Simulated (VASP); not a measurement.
Given:

```
CELL_PARAMETERS angstrom
     -2.01811     2.01811     2.01811
      2.01811    -2.01811     2.01811
      2.01811     2.01811    -2.01811
ATOMIC_POSITIONS crystal
  K  0.00000 0.00000 0.00000
```

Method: LDA (Ceperley-Alder, Perdew-Zunger), VASP's LDA PAW potentials (set 64) (plane waves; VASP 6.6.1). Numerical set-up: 500 eV cut-off, 13×13×13 Γ-centred mesh, first-order Methfessel-Paxton smearing of 0.10 eV, potentials K_sv.

Energy and stress use the plane-wave basis of the starting cell.

Problem. The ions, cell shape and volume at an external pressure of 20.0 GPa are relaxed. What does this cell relax into?

Solution. 
```
CELL_PARAMETERS angstrom
     -1.84537     1.84537     1.84537
      1.84537    -1.84537     1.84537
      1.84537     1.84537    -1.84537
ATOMIC_POSITIONS crystal
  K  0.00000 0.00000 0.00000
```
Space group Im-3m (229), at a tolerance of 0.03 Å.

Problem. How do energy and volume change from the first to the last step?

Solution. The energy (σ→0) changes by +719.9 meV/atom and the volume by -23.5 %, in 3 ionic steps.

This is potassium held in the bcc structure, which isn't its stable phase at 20 GPa. The starting cell is already compressed, to about 10 GPa, so the changes aren't counted from zero pressure. Symmetry was kept, so distortions that lower it aren't found.
